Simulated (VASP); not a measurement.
A convergence study with VASP on AgI (wurtzite): one setting is varied, all else stays as given below, so the limit is that of these other settings.

```
AgI
1.0
    2.29500    -3.97506     0.00000
    2.29500     3.97506     0.00000
    0.00000     0.00000     7.51000
Ag I
2 2
Direct
  0.66667   0.33333   0.50000
  0.33333   0.66667   0.00000
  0.66667   0.33333   0.87500
  0.33333   0.66667   0.37500
```

Level of theory: PBE GGA, VASP's PBE PAW potentials (set 64) (plane waves; VASP 6.6.1). The tightest run used: 550 eV cut-off, 14×14×9 Γ-centred mesh, tetrahedra with Blöchl corrections, potentials Ag I.

The settings run are 3×3×2 mesh; 4×4×3 mesh; 5×5×3 mesh; 6×6×4 mesh; 7×7×5 mesh; 8×8×5 mesh; 9×9×6 mesh; 10×10×7 mesh; 11×11×7 mesh; 12×12×8 mesh; 13×13×9 mesh; 14×14×9 mesh. From which on does the stress (every component) stay within 0.1 GPa of the tightest run?

From 5×5×3 mesh on: it is off by 0.03 there and by no more than 0.1 in any finer run, while 4×4×3 mesh is off by 0.12.
```csv
setting,E (eV/atom),pressure (GPa),irreducible k-points,difference judged (GPa)
3×3×2 mesh,-2.3588,2.09,6,0.48
4×4×3 mesh,-2.3790,1.86,8,0.12
5×5×3 mesh,-2.3827,1.81,10,0.03
6×6×4 mesh,-2.3837,1.79,21,0.01
7×7×5 mesh,-2.3839,1.79,24,0.00
8×8×5 mesh,-2.3839,1.78,30,0.00
9×9×6 mesh,-2.3839,1.78,48,0.00
10×10×7 mesh,-2.3839,1.78,56,0.00
11×11×7 mesh,-2.3840,1.78,64,0.00
12×12×8 mesh,-2.3840,1.78,95,0.00
13×13×9 mesh,-2.3840,1.78,105,0.00
14×14×9 mesh,-2.3840,1.78,120,0.00
```

The compound is AgI in the wurtzite structure. The cell was not relaxed at this level.
